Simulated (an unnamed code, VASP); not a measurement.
# Cross-check of SnO2 between VASP and the unnamed code, part 2 of 2

Aim: how closely do two programs agree when they are given the same cell, functional and k mesh? The structure shown is the start of the unnamed-code relaxation below; VASP solves that cell, so the two are compared at the walk's first step.

VASP 6.6.1 and the unnamed code.

So far. Step 3 (VASP: single point, PBE, start cell, pair 1): The run ends at a pressure of 0.92 GPa, with forces up to 0.13 eV/Å.

## 6. VASP: single point, PBE, start cell, pair 2

Level of this step: PBE; plane waves and PAW (Sn_d, O) (VASP).

The same cell, functional, mesh and smearing now go to VASP, with its own data sets.

INCAR reads:

```
SYSTEM = SnO2
PREC = Accurate
ENCUT = 520
EDIFF = 1E-06
NELM = 120
ISMEAR = 0
SIGMA = 0.02
LREAL = .FALSE.
ALGO = Normal
GGA = PE
NBANDS = 19
LORBIT = 11
LWAVE = .FALSE.
LCHARG = .FALSE.
ISIF = 2
LDIPOL = .TRUE.
IDIPOL = 3
DIPOL = 0.5 0.5 0.348
LVHAR = .TRUE.
LASPH = .TRUE.
GGA_COMPAT = .FALSE.
EFERMI = MIDGAP
NELMDL = -8
KPAR = 2
```

POSCAR reads:

```
SnO2
1.0
    3.1014260212      0.0000000000      0.0000000000
   -1.5507130106      2.6053363107      0.0000000000
    0.0000000000      0.0000000000     28.7000000000
Sn O
1 2
Direct
    0.3321891675      0.6643783349      0.3484320557
    0.6672386779      0.3344773557      0.3914079093
    0.6672386779      0.3344773557      0.3054562020
```

KPOINTS reads:

```
Automatic mesh
0
Gamma
12 12 1
0 0 0
```

PAW data sets: Sn_d and O (PBE family, release 64).

The run is started by

```console
$ mpirun -np 2 vasp_std
```

Numbers of over 12 decimals in the logs are rounded to 6 here.

The program printed:

```text
[... set-up lines as in an earlier step ...]
 entering main loop
       N       E                     dE             d eps       ncg     rms          rms(c)
DAV:   1     0.244330625026E+03    0.24433E+03   -0.11837E+04  1858   0.114E+03
DAV:   2     0.151549259835E+02   -0.22918E+03   -0.21934E+03  2277   0.279E+02
DAV:   3    -0.186579447651E+02   -0.33813E+02   -0.33532E+02  1985   0.131E+02
DAV:   4    -0.196263116146E+02   -0.96837E+00   -0.96773E+00  2383   0.268E+01
[...]
DAV:  20    -0.166837464272E+02   -0.32951E-05   -0.24332E-07  1843   0.494E-03    0.440E-04
DAV:  21    -0.166837482763E+02   -0.18491E-05   -0.74627E-08  1679   0.172E-03    0.152E-04
DAV:  22    -0.166837487325E+02   -0.45624E-06   -0.19195E-08  1711   0.899E-04
   1 F= -.16683749E+02 E0= -.16683749E+02  d E =-.956457-176
```

Parts of OUTCAR (step 6):

```text
  Total        1.0475744      2.7224952      0.2440646      0.0000000      0.0000000      0.0000000
  in kB        7.2374964     18.8092116      1.6861968      0.0000000      0.0000000      0.0000000
  external PRESSURE =       9.2443016 kB  Pullay stress =       0.0000000 kB

 POSITION                                       TOTAL-FORCE (eV/Angst)
 -----------------------------------------------------------------------------------
      0.00000      1.73093     10.00000        -0.000000     -0.076855     -0.000000
      1.55071      0.87143     11.23341         0.000000      0.038428      0.122733
      1.55071      0.87143      8.76659         0.000000      0.038428     -0.122733
 -----------------------------------------------------------------------------------
    total drift:                                0.000000     -0.000230     -0.000001

  FREE ENERGIE OF THE ION-ELECTRON SYSTEM (eV)
  ---------------------------------------------------
  free  energy   TOTEN  =       -16.6837487325 eV

  energy  without entropy=      -16.6837487325  energy(sigma->0) =      -16.68374873

[... 1 part as in an earlier step ...]

[... 2 further parts left out ...]
[key lines of the parts left out:]
E-fermi :  -5.8883
```

The run ends at a pressure of 0.92 GPa, with forces up to 0.13 eV/Å.

## 7. Comparison

Forces (eV/Å; atoms numbered as in POSCAR):

```
atom       unnamed x, y, z          VASP x, y, z
 Sn1  0.000, -0.066, 0.000  0.000, -0.077, 0.000
  O2   0.000, 0.033, 0.044   0.000, 0.038, 0.123
  O3  0.000, 0.033, -0.044  0.000, 0.038, -0.123
```

The forces differ by 38 meV/Å r.m.s., which is 57.1 % of the r.m.s. force of 0.066 eV/Å (both taken over all components). Where the cell holds vacuum, a pressure given here is an average over it and none of the material.

## 8. The unnamed code: relaxation, PBE

The two programs are compared at the cell with which this relaxation starts, whose forces are those of its first step.

The structure compared here is the start of the unnamed-code relaxation; VASP solves that cell, so the two are compared at the walk's first step.

input.yaml reads:

```yaml
crystal:
  lattice:
    - [3.0393975008, 0.0, 0.0]
    - [-1.5196987504, 2.6859137224, 0.0]
    - [0.0, 0.0, 28.7]
  atoms:
    - { symbol: Sn, position: [0.3338322559, 0.6676645119, 0.3484320557] }
    - { symbol: O, position: [0.6664172054, 0.3328344107, 0.3913502179] }
    - { symbol: O, position: [0.6664172054, 0.3328344107, 0.3055138936] }
  periodic: [true, true, false]
kpoints:
  mp_grid: { grid: [12, 12, 1] }
hamiltonian:
  xc: pbe
  pseudopotentials: { kind: paw, paw: { folder: soft_1 } }
scf:
  occupations: { method: gaussian, width: 0.02 }
output:
  forces: true
  stress: true
  eigenvalues: true
relax:
  adjacent_minimum: "off"
  f_tol: 0.001
  max_steps: 60
```

The run is started by

```console
$ dft run input.yaml --threads 4 --pin off --max-ram 16384MiB --backend cpu --events-out ev --progress --plain --runs-dir out
```

The program printed:

```text
[...]
Crystal: 3 atoms, lattice volume = 234.294 Å³
Basis set: ecut = 420 eV, 4539 PW (Γ), exchange–correlation on 48×48×384 points (8 copies of the dense FFT grid, shifted against one another)
Bands: 17, of which v1, the nominal top of the filled ones, is band 13 counted from 1 (12 counted from 0)
Symmetry: 4 space group operations
[...]
--- Relaxed structure (5 steps of the walk, 5 accepted, 0 SCFs on fresh bases) ---
  F+E_penalty+E_count = -7157.13619185 eV   max|allowed force component| = 3.494e-4 eV/Å
  cell:  # Å, volume = 234.2942 Å³
    - [3.0393975008, 0.0, 0.0]
    - [-1.5196987504, 2.6859137224, 0.0]
    - [0.0, 0.0, 28.7]
  atoms:
    - { symbol: Sn, position: [0.334406, 0.668812, 0.348432] }
    - { symbol: O, position: [0.666130, 0.332260, 0.391408] }
    - { symbol: O, position: [0.666130, 0.332260, 0.305456] }
[key lines of the parts left out:]
SCF converged after 4 iterations
Free energy (F): -7157.136192 eV
Fermi energy:    -8.135525 eV
P = ½ c Tr σ = 2.1511 N/m
```

Elapsed: 24 s, on 4 threads of Arm Neoverse V1, shared host; peak memory 0.58 GiB.

## 9. VASP: single point, PBE, start cell, pair 3

The same cell, functional, mesh and smearing now go to VASP, with its own data sets.

INCAR is that of step 6.

POSCAR reads:

```
SnO2
1.0
    3.0393975008      0.0000000000      0.0000000000
   -1.5196987504      2.6859137224      0.0000000000
    0.0000000000      0.0000000000     28.7000000000
Sn O
1 2
Direct
    0.3338322049      0.6676644097      0.3484320557
    0.6664172964      0.3328345928      0.3913502090
    0.6664172964      0.3328345928      0.3055139023
```

KPOINTS is that of step 6.

The run is started by

```console
$ mpirun -np 2 vasp_std
```

The program printed:

```text
[... set-up lines as in an earlier step ...]
 entering main loop
       N       E                     dE             d eps       ncg     rms          rms(c)
DAV:   1     0.242621743014E+03    0.24262E+03   -0.11875E+04  1866   0.114E+03
DAV:   2     0.157443362218E+02   -0.22688E+03   -0.21896E+03  2269   0.277E+02
DAV:   3    -0.187363775692E+02   -0.34481E+02   -0.34187E+02  2018   0.131E+02
DAV:   4    -0.196593590183E+02   -0.92298E+00   -0.92241E+00  2375   0.258E+01
[...]
DAV:  20    -0.167069225140E+02   -0.36544E-05   -0.27007E-07  1809   0.523E-03    0.464E-04
DAV:  21    -0.167069242122E+02   -0.16983E-05   -0.76486E-08  1676   0.175E-03    0.168E-04
DAV:  22    -0.167069246447E+02   -0.43247E-06   -0.21351E-08  1705   0.938E-04
   1 F= -.16706925E+02 E0= -.16706925E+02  d E =-.222193-150
```

From OUTCAR (step 9):

```text
  Total        1.8887138      0.7139209      0.2266318      0.0000000      0.0000000      0.0000000
  in kB       12.9156204      4.8820161      1.5497796      0.0000000      0.0000000      0.0000000
  external PRESSURE =       6.4491387 kB  Pullay stress =       0.0000000 kB

 POSITION                                       TOTAL-FORCE (eV/Angst)
 -----------------------------------------------------------------------------------
      0.00000      1.79329     10.00000        -0.000000      0.056903      0.000000
      1.51970      0.89397     11.23175         0.000000     -0.028452      0.115885
      1.51970      0.89397      8.76825         0.000000     -0.028452     -0.115885
 -----------------------------------------------------------------------------------
    total drift:                               -0.000000      0.000001     -0.000007

  FREE ENERGIE OF THE ION-ELECTRON SYSTEM (eV)
  ---------------------------------------------------
  free  energy   TOTEN  =       -16.7069246447 eV

  energy  without entropy=      -16.7069246447  energy(sigma->0) =      -16.70692464

[... 1 part as in an earlier step ...]

[... 2 further parts left out ...]
[key lines of the parts left out:]
E-fermi :  -5.9023
```

The run ends at a pressure of 0.64 GPa, with forces up to 0.12 eV/Å.

## 10. Comparison

Forces (eV/Å; atoms numbered as in POSCAR):

```
atom        unnamed x, y, z           VASP x, y, z
 Sn1    0.000, 0.049, 0.000    0.000, 0.057, 0.000
  O2   0.000, -0.025, 0.039   0.000, -0.028, 0.116
  O3  0.000, -0.025, -0.039  0.000, -0.028, -0.116
```

The forces differ by 36 meV/Å r.m.s., which is 61.2 % of the r.m.s. force of 0.059 eV/Å (both taken over all components). Where the cell holds vacuum, a pressure given here is an average over it and none of the material.

## 11. What came out

| Item | Value |
| --- | --- |
| r.m.s. force difference (single point, PBE, start cell, pair 1) | 38 meV/Å |
| r.m.s. force difference (single point, PBE, start cell, pair 2) | 38 meV/Å |
| r.m.s. force difference (single point, PBE, start cell, pair 3) | 36 meV/Å |

**Reading.** The r.m.s. force difference is 38 meV/Å (single point, PBE, start cell, pair 1), beyond the 12 meV/Å picked in this series as the mark of a large difference. What causes the difference of the single point, PBE, start cell, pair 1 pair stays open here. What causes the difference of the single point, PBE, start cell, pair 2 pair stays open here. What causes the difference of the single point, PBE, start cell, pair 3 pair stays open here. 13 further pairs of this series are not shown here. Such differences can come from data sets, numerical settings and the points named under the comparisons, not from the functional's error against experiment.

[Lines on the potential files, build, host, timing and source positions are cut from VASP's logs without a mark.]

[Logs are printed without paths, hosts, clocks, repeated set-up lines and the standing remarks that a program may print on its own settings, such as how far it seeks lower states.]

[Hosts, paths, dates, database ids (printed as entryN), source tags and the programs' standing remarks are cut or masked in the printed files.]

[VASP runs that did not converge can be left out without a line of their own.]
